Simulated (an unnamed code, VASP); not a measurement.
# Cross-check of HfO2 (HfO, fluorite type, a = 4.795 A) between VASP and the unnamed code

Aim: how closely do two programs agree when they are given the same cell, functional and k mesh? The cell is generated by rule, not measured, and may not be a known phase. The cell is taken from a series of runs on this material, whose earlier steps may have relaxed, scaled, displaced or heated it; both programs get it as it stands.

Calculated with the unnamed code; plane waves, with VASP 6.6.1 beside it; LDA.

## (1) Set-up

The structure is cubic, space group Fm-3m (No. 225). Conventional cell: a = 4.795 Å, b = 4.795 Å, c = 4.795 Å, α = 90.00°, β = 90.00°, γ = 90.00°. Hf has 8 O at 2.08 Å nearest. O has 4 Hf at 2.08 Å nearest. Farther neighbours and most contacts between anions are not listed.

## (2) VASP: single point, LDA

A single point takes one fixed geometry, so differences don't come from the geometry; what else differs is listed under the comparison.

Lines of VASP's logs that name or quote its potential files are left out.

Contents of INCAR:

```
SYSTEM = HfO2
PREC = Accurate
ENCUT = 520
EDIFF = 1E-06
NELM = 120
ISMEAR = 0
SIGMA = 0.01
LREAL = .FALSE.
ALGO = Normal
GGA = PW92
NBANDS = 28
LASPH = .TRUE.
LORBIT = 11
LWAVE = .FALSE.
LCHARG = .FALSE.
ISIF = 2
GGA_COMPAT = .FALSE.
EFERMI = MIDGAP
KPAR = 2
```

Contents of POSCAR:

```
HfO2
1.0
    3.3905770158      0.0000000000      0.0000000000
    0.0000000000      3.3905770158      0.0000000000
    0.0000000000      0.0000000000      4.7950000000
Hf O
2 4
Direct
    0.0000000000      0.0000000000      0.0000000000
    0.5000000000      0.5000000000      0.5000000000
    0.5000000000      0.0000000000      0.2500000000
    0.0000000000      0.5000000000      0.2500000000
    0.5000000000      0.0000000000      0.7500000000
    0.0000000000      0.5000000000      0.7500000000
```

Contents of KPOINTS:

```
Automatic mesh
0
Gamma
8 8 6
0 0 0
```

PAW data sets: Hf_pv and O (LDA family, release 64).

Run with:

```
> mpirun -np 2 vasp_std
```

Numbers of over 12 decimals in the logs are rounded to 6 here.

The log of the run:

```text
[banner, memory and clock lines left out]
running    2 mpi-ranks, on    1 nodes
 distrk:  each k-point on    1 cores,    2 groups
 distr:  one band on    1 cores,    1 groups

 POSCAR found type information on POSCAR HfO
 POSCAR found :  2 types and       6 ions
|                                                                             |
|               ----> ADVICE to this user running VASP <----                  |
|                                                                             |
|     You enforced a specific xc type in the INCAR file but a different       |
|     [... a line on the potential file left out ...]
|     I HOPE YOU KNOW WHAT YOU ARE DOING!                                     |
|                                                                             |

 LDA part: xc-table for (Slater(with rela. corr.)+PW92), standard interpolation
 POSCAR, INCAR and KPOINTS ok, starting setup
 FFT: planning ... GRIDC
 FFT: planning ... GRID_SOFT
 FFT: planning ... GRID
 WAVECAR not read
 entering main loop
       N       E                     dE             d eps       ncg     rms          rms(c)
DAV:   1     0.255953718890E+03    0.25595E+03   -0.25937E+04  3360   0.161E+03
DAV:   2    -0.643382909054E+02   -0.32029E+03   -0.31051E+03  4292   0.395E+02
DAV:   3    -0.763440755543E+02   -0.12006E+02   -0.11970E+02  3956   0.712E+01
DAV:   4    -0.764486049774E+02   -0.10453E+00   -0.10449E+00  4252   0.723E+00
DAV:   5    -0.764493307768E+02   -0.72580E-03   -0.72575E-03  4044   0.586E-01    0.101E+02
DAV:   6    -0.656412136252E+02    0.10808E+02   -0.52142E+01  3648   0.428E+01    0.801E+01
DAV:   7    -0.654024494127E+02    0.23876E+00   -0.19052E+00  4048   0.984E+00    0.345E+01
DAV:   8    -0.653773097772E+02    0.25140E-01   -0.64527E-02  4052   0.208E+00    0.376E+00
DAV:   9    -0.653698579954E+02    0.74518E-02   -0.18707E-02  3776   0.104E+00    0.211E+00
DAV:  10    -0.653695286786E+02    0.32932E-03   -0.32164E-03  4180   0.370E-01    0.169E-01
DAV:  11    -0.653695271941E+02    0.14846E-05   -0.24929E-04  3884   0.957E-02    0.311E-02
DAV:  12    -0.653695293844E+02   -0.21904E-05   -0.68517E-06  4144   0.172E-02    0.657E-02
DAV:  13    -0.653695293121E+02    0.72274E-07   -0.15560E-07  2344   0.345E-03
   1 F= -.65369529E+02 E0= -.65369529E+02  d E =0.000000E+00
```

OUTCAR, selected parts (step 2):

```text
ion  position               nearest neighbor table
   1  0.000  0.000  0.000-   3 2.08   4 2.08   5 2.08   6 2.08   4 2.08   6 2.08   3 2.08   5 2.08
                             2 3.39   2 3.39   2 3.39   2 3.39   2 3.39   2 3.39   2 3.39   2 3.39
   2  0.500  0.500  0.500-   3 2.08   4 2.08   5 2.08   6 2.08   3 2.08   5 2.08   4 2.08   6 2.08
                             1 3.39   1 3.39   1 3.39   1 3.39   1 3.39   1 3.39   1 3.39   1 3.39
   3  0.500  0.000  0.250-   1 2.08   2 2.08   2 2.08   1 2.08
   4  0.000  0.500  0.250-   1 2.08   2 2.08   1 2.08   2 2.08
   5  0.500  0.000  0.750-   1 2.08   2 2.08   2 2.08   1 2.08
   6  0.000  0.500  0.750-   1 2.08   2 2.08   1 2.08   2 2.08

  LATTYP: Found a simple tetragonal cell.
 ALAT       =     3.3905770158
 C/A-ratio  =     1.4142135624

 Subroutine GETGRP returns: Found 16 space group operations
 (whereof 16 operations were pure point group operations)

The static configuration has the point symmetry D_4h.

 Found     60 irreducible k-points:

   k-points           NKPTS =     60   k-points in BZ     NKDIM =     60   number of bands    NBANDS=     28

   dimension x,y,z NGX =    28 NGY =   28 NGZ =   36
   dimension x,y,z NGXF=    56 NGYF=   56 NGZF=   72

   ENCUT  =  520.0 eV  38.22 Ry    6.18 a.u.   6.30  6.30  8.92*2*pi/ulx,y,z

   NELECT =      44.0000    total number of electrons

 k-points in reciprocal lattice and weights: Automatic mesh
   0.00000000  0.00000000  0.00000000       0.003
   0.12500000  0.00000000  0.00000000       0.010
   0.25000000  0.00000000  0.00000000       0.010
   0.37500000  0.00000000  0.00000000       0.010
   0.50000000  0.00000000  0.00000000       0.005
   0.12500000  0.12500000  0.00000000       0.010
   0.25000000  0.12500000  0.00000000       0.021
   0.37500000  0.12500000  0.00000000       0.021
   0.50000000  0.12500000  0.00000000       0.010
[...]
0.50000000  0.37500000  0.50000000       0.010
   0.50000000  0.50000000  0.50000000       0.003

 average (electrostatic) potential at core
       1 -35.2052       2 -35.2052       3 -69.2622       4 -69.2622       5 -69.2622
       6 -69.2622

 E-fermi :   7.6361

 k-point     1 :       0.0000    0.0000    0.0000
  band No.  band energies     occupation
    ...
     18       3.7560      2.00000
     19       4.9226      2.00000
     20       4.9226      2.00000
     21       4.9226      2.00000
     22       5.6224      2.00000
     23       9.6499      0.00000
     24       9.6499      0.00000
     25       9.6588      0.00000
     26      11.8439      0.00000
     27      12.6707      0.00000
    ...

 k-point     2 :       0.1250    0.0000    0.0000
  band No.  band energies     occupation
    ...
     18       3.8707      2.00000
     19       4.4616      2.00000
     20       4.5116      2.00000
     21       4.9611      2.00000
     22       5.5382      2.00000
     23       9.8520      0.00000
     24       9.9299      0.00000
     25      10.0399      0.00000
     26      11.8194      0.00000
     27      13.0799      0.00000
    ...

 k-point     3 :       0.2500    0.0000    0.0000
  band No.  band energies     occupation
    ...
     18       3.4859      2.00000
     19       3.6765      2.00000
     20       4.1535      2.00000
     21       5.0364      2.00000
     22       5.2096      2.00000
     23      10.2027      0.00000
     24      10.3183      0.00000
     25      10.7638      0.00000
     26      11.7672      0.00000
     27      13.6836      0.00000
    ...

  Total       14.4672716     14.4672716     14.4677314      0.0000000      0.0000000      0.0000000
  in kB      420.4955243    420.4955243    420.5088901      0.0000000      0.0000000      0.0000000
  external PRESSURE =     420.4999796 kB  Pullay stress =       0.0000000 kB

  energy-cutoff  :      520.00
  volume of cell :       55.12
      direct lattice vectors                 reciprocal lattice vectors
     3.390577016  0.000000000  0.000000000     0.294935050  0.000000000  0.000000000
     0.000000000  3.390577016  0.000000000     0.000000000  0.294935050  0.000000000
     0.000000000  0.000000000  4.795000000     0.000000000  0.000000000  0.208550574

 POSITION                                       TOTAL-FORCE (eV/Angst)
 -----------------------------------------------------------------------------------
      0.00000      0.00000      0.00000         0.000000      0.000000     -0.000000
      1.69529      1.69529      2.39750        -0.000000      0.000000      0.000000
      1.69529      0.00000      1.19875        -0.000000      0.000000     -0.000000
      0.00000      1.69529      1.19875         0.000000      0.000000      0.000000
      1.69529      0.00000      3.59625        -0.000000     -0.000000     -0.000000
      0.00000      1.69529      3.59625         0.000000     -0.000000     -0.000000
 -----------------------------------------------------------------------------------
    total drift:                                0.000000      0.000000      0.000000

  FREE ENERGIE OF THE ION-ELECTRON SYSTEM (eV)
  ---------------------------------------------------
  free  energy   TOTEN  =       -65.3695293121 eV

  energy  without entropy=      -65.3695293121  energy(sigma->0) =      -65.36952931

 total charge
# of ion       s       p       d       tot
------------------------------------------
    1        0.349   6.829   1.719   8.897
    2        0.349   6.829   1.719   8.897
    3        1.563   3.640   0.000   5.203
    4        1.563   3.640   0.000   5.203
    5        1.563   3.640   0.000   5.203
    6        1.563   3.640   0.000   5.203
--------------------------------------------------
tot          6.949  28.218   3.438  38.605

[... 3 further parts left out ...]
```

The run ends at a pressure of 42.05 GPa.

## (3) the unnamed code: single point, LDA

The unnamed code runs on its default PAW (the set named soft_2) files.

The same cell, functional (in two slightly different forms) and mesh now go to the unnamed code, which takes its cutoff from its data sets.

Contents of input.yaml:

```yaml
crystal:
  lattice:
    - [3.3905770158, 0.0, 0.0]
    - [0.0, 3.3905770158, 0.0]
    - [0.0, 0.0, 4.795]
  atoms:
    - { symbol: Hf, position: [0.0, 0.0, 0.0] }
    - { symbol: O, position: [0.5, 0.0, 0.25] }
    - { symbol: O, position: [0.0, 0.5, 0.25] }
    - { symbol: Hf, position: [0.5, 0.5, 0.5] }
    - { symbol: O, position: [0.5, 0.0, 0.75] }
    - { symbol: O, position: [0.0, 0.5, 0.75] }
kpoints:
  mp_grid: { grid: [8, 8, 6] }
hamiltonian:
  xc: lda
scf:
  occupations: { method: fixed }
  convergence: { dr2_threshold: 1.0e-09 }
output:
  transmission:
    leads: [[0, 0]]
    kpoints: [[0, 0], [0.5, 0], [0.5, 0.5], [0.25, 0]]
    e_range: [-1.92, 7.44]
    de: 0.24
```

Run with:

```
> dft run input.yaml --threads 2 --pin off --max-ram 4096MiB --backend cpu --events-out ev --progress --plain --runs-dir out
```

The log of the run:

```text
Engine: dft, x86_64-unknown-linux-gnu
Pseudopotentials: kind: paw
Pseudopotential: Hf, paw, valence charge 26, recommended cutoff 420 eV (normal), Hf.paw
Pseudopotential: O, paw, valence charge 6, recommended cutoff 420 eV (normal), O.paw
Functional definition: SPW92
  exchange = slater_x
  correlation = pw_c
Crystal: 6 atoms, lattice volume = 55.123 Å³
Basis set: ecut = 420 eV, 1061 PW (Γ)
Bands: 46, of which v1, the nominal top of the filled ones, is band 38 counted from 1 (37 counted from 0)
Symmetry: 32 space group operations
Space group: Fm-3m (ITA 225), of the structure as read, at distance tolerance 3.8e-5 Å
k-points: 60 of 384
Non-local potential: Hf, projectors of the file, l = 0: 3, l = 1: 2, l = 2: 2, l = 3: 3
Non-local potential: O, projectors of the file, l = 0: 2, l = 1: 2, l = 2: 1
PAW form: soft (Blöchl's): semilocal exchange-correlation on the pseudo side does not see the compensation charge
PAW frozen core: Hf, regenerated for the run's functional, and the local potential with it (the file was generated under x = pbe(κ = 0.804, μ = 0.219515), c = pbe(β = 0.066725))
PAW frozen core: O, regenerated for the run's functional, and the local potential with it (the file was generated under x = pbe(κ = 0.804, μ = 0.219515), c = pbe(β = 0.066725))
PAW one-centre angular grid: Hf, 590 points (default); XC on 64 Gauss nodes
PAW one-centre angular grid: O, 110 points (default); XC on 64 Gauss nodes
Initial density: superposition of atomic densities (neutral atoms: chi_scale 0, normalization atom), corrected by the library's trained network
Initial wavefunctions: pseudopotential atomic-orbital guess
Functional: x = slater, c = lda
SCF iter   1: F=—  HF=-33185.051254 eV  |F-HF|=—  |Δ(HF+E_count)|=         —  Δρ=1.92e-2  dr2=1.54e-1  ethr=1.77e-3  ⟨swp⟩=4.3  Hψ=7828  notcnv=0  defer=275
preconditioner: auto → Resta (q_TF=auto, 2.878 Å⁻¹)  ε∞=6.0  [insulator: Δε(μ)=3.712 eV  Ē_g=18.916 eV  n_scr=20 (ndim 8)  ℏωp=42.4 eV  f_vac=0.047  ε∞_Penn≈6.0]
SCF iter   2: F=—  HF=-33185.009412 eV  |F-HF|=—  |Δ(HF+E_count)|=   4.18e-2  Δρ=4.66e-3  dr2=4.47e-3  ethr=2.03e-4  ⟨swp⟩=2.0  Hψ=4317  notcnv=0  defer=353
SCF iter   3: F=—  HF=-33185.008694 eV  |F-HF|=—  |Δ(HF+E_count)|=   7.18e-4  Δρ=2.33e-3  dr2=1.09e-3  ethr=5.89e-6  ⟨swp⟩=2.0  Hψ=4206  notcnv=0  defer=357
SCF iter   4: F=—  HF=-33185.008527 eV  |F-HF|=—  |Δ(HF+E_count)|=   1.67e-4  Δρ=7.79e-4  dr2=1.56e-4  ethr=1.43e-6  ⟨swp⟩=2.0  Hψ=3922  notcnv=0  defer=268
SCF iter   5: F=—  HF=-33185.008414 eV  |F-HF|=—  |Δ(HF+E_count)|=   1.13e-4  Δρ=1.15e-4  dr2=4.15e-6  ethr=2.05e-7  ⟨swp⟩=2.0  Hψ=4277  notcnv=0  defer=237
SCF iter   6: F=—  HF=-33185.008424 eV  |F-HF|=—  |Δ(HF+E_count)|=   1.06e-5  Δρ=2.79e-5  dr2=3.46e-7  ethr=5.47e-9  ⟨swp⟩=2.0  Hψ=4778  notcnv=0  defer=237
SCF iter   7: F=—  HF=-33185.008424 eV  |F-HF|=—  |Δ(HF+E_count)|=   4.56e-8  Δρ=6.44e-6  dr2=2.47e-8  ethr=4.56e-10  ⟨swp⟩=2.1  Hψ=4789  notcnv=0  defer=237
SCF iter   8: F=—  HF=-33185.008424 eV  |F-HF|=—  |Δ(HF+E_count)|=   7.81e-9  Δρ=1.70e-6  dr2=1.84e-9  ethr=3.25e-11  ⟨swp⟩=2.3  Hψ=4145  notcnv=0  defer=237
SCF iter   9: F=-33185.008424 eV  HF=-33185.008424 eV  |F-HF|=0.00e0  |Δ(HF+E_count)|=   1.04e-9  Δρ=3.10e-7  dr2=2.16e-11  ethr=1.32e-12  ⟨swp⟩=9.7  Hψ=9153  notcnv=0
SCF 1 converged in 9 iterations: F = -33185.008424 eV  dr2 = 2.16e-11
  greatest PAW one-centre occupation: 0.999 electrons in one spin orbital (limit 2), on the Hf atom at site 3 (counted from 0), in its partial waves of l = 3
transmission: 12 of 48 steps passed
transmission: 24 of 48 steps passed
transmission: 36 of 48 steps passed
transmission: 48 of 48 steps passed
SCF converged after 9 iterations
Free energy (F): -33185.008424 eV
Harris-Foulkes:  -33185.008424 eV  (|F-HF|=0.00e0)
Internal energy: -33185.008424 eV  (E = F + TS)
E sigma→0 (E₀):  -33185.008424 eV
Fermi energy:    19.369067 eV
--- Per-component energies (eV) ---
  E_band       = 374.802473
  E_kinetic    = 1574.378982
  E_local      = -10519.227063  (includes V_loc(G=0)·N_el)
  E_nonlocal   = -2257.751732
  E_hartree    = 4911.088934
  E_xc         = -894.786867
  E_vxc        = -918.808337  (∫ρ·V_xc dr)
  E_paw        = -13966.743659  (= ΣΔE_a)
  E_vpaw       = 2674.021808  (= ΣTr[D̂ρ^β])
  E_aug_tail   = 0.010525  (compensation charges beyond the density's cutoff)
  E_ewald      = -12037.279715
  E_core_change = 5.302171  (= ΣΔE_core)
  E_smearing   = -0.000000  (= −TS)
  E_closure    = -0.000000  (closes the sum)
  Σ components = -33185.008424   (vs F -33185.008424, Δ=0.00e0)
--- Band table (eV; the first three rows and the last of 60) ---
  k-point 0: bands = [... 34 lower, 18.6505, 18.6505, 18.6505, 19.3691, 23.3116, 23.3309, 23.3309, 25.5149, ... 4 higher]
  k-point 1: bands = [... 34 lower, 17.8617, 18.6754, 18.6754, 18.7642, 23.4463, 23.4946, 23.7149, 25.3225, ... 4 higher]
  k-point 2: bands = [... 34 lower, 18.2644, 18.2644, 18.7007, 18.7007, 23.7777, 23.9422, 24.2401, 24.8446, ... 4 higher]
  k-point 59: bands = [... 34 lower, 17.5618, 17.5618, 19.1005, 19.1005, 24.6045, 24.6045, 25.0680, 25.0680, ... 4 higher]
--- Transmission ---
  basis      : 101 plane waves across, 12 finite elements along
  points     : 4, as listed
  energies   : 40 from -1.920000 to 7.440000 eV about the Fermi level, 0.240000 eV apart; the leads are filled to 1.971244 eV, and channels, transmission and decay are at 1.920000 eV
  crystal 0  : O4Hf2, at the sites [0, 0], period 4.7950 Å: whole cells are its period
    offset         : up to 0.0000 Å between an atom of the period and one for which it stands
    channels       : 0.000000e0 a spin
    conductance    : none, the energies end too early or step too widely for 300 K: set another output.transmission.e_range or a lower de, or, where they end at an eighth of basis.ecutwfc, a higher one
    slowest decay  : 0.2662 /Å at (0.0000, 0.0000)
```

Run time: 21 s. Hardware: 2 threads of Intel Xeon Platinum 8488C (Sapphire Rapids), shared host; peak memory 0.47 GiB.

## (4) Side by side

Known differences besides the potentials themselves: fixed occupations in the unnamed code, narrow Gaussian smearing in VASP; the data sets hold 76 valence electrons in the unnamed code (on its default PAW (the set named soft_2) files) and 44 in VASP; the cutoff is 420 eV in the unnamed code and 520 eV in VASP; VASP's log shows a relativistic correction to its local exchange, the unnamed code's none. Total energies have different zeros and are not compared.

Compared:

| quantity | unnamed code | VASP | difference |
| --- | --- | --- | --- |
| gap on the k mesh (eV) | 3.942 | 4.027 | -0.085 |

A gap on the mesh is an upper bound, since the band edges may lie between its points; neither run holds spin-orbit coupling, which can move the band edges of a compound of Hf.

## (5) Further runs

Further runs change the set-up of one program: the unnamed code's method, potentials or start, or VASP's data sets, cutoff or form of LDA. The table gives that difference for each run.

| run | gap on the k mesh (eV) |
| --- | --- |
| as above | -0.085 |
| VASP with the data sets Hf_sv and O | -0.083 |

## (6) Summary of results

| Quantity | Value |
| --- | --- |
| difference in gap on the k mesh (single point, LDA) | -0.085 eV |

**Reading.** The difference in gap on the k mesh is -0.085 eV (single point, LDA), beyond the 0.08 eV picked in this series as the mark of a large difference. The data sets hold unlike numbers of valence electrons (76 in the unnamed code and 44 in VASP), so part of the differences may come from the potentials. For single point, LDA, no further run moves any of the tabulated differences by more than a quarter of its size. How closely two codes agree says nothing of how well the functional describes the real material.

[Lines on the potential files, build, host, timing and source positions are cut from VASP's logs without a mark.]

[Logs are printed without paths, hosts, clocks, repeated set-up lines and the standing remarks that a program may print on its own settings, such as how far it seeks lower states.]

[Hosts, paths, dates, database ids (printed as entryN), source tags and the programs' standing remarks are cut or masked in the printed files.]

[VASP runs that did not converge can be left out without a line of their own.]
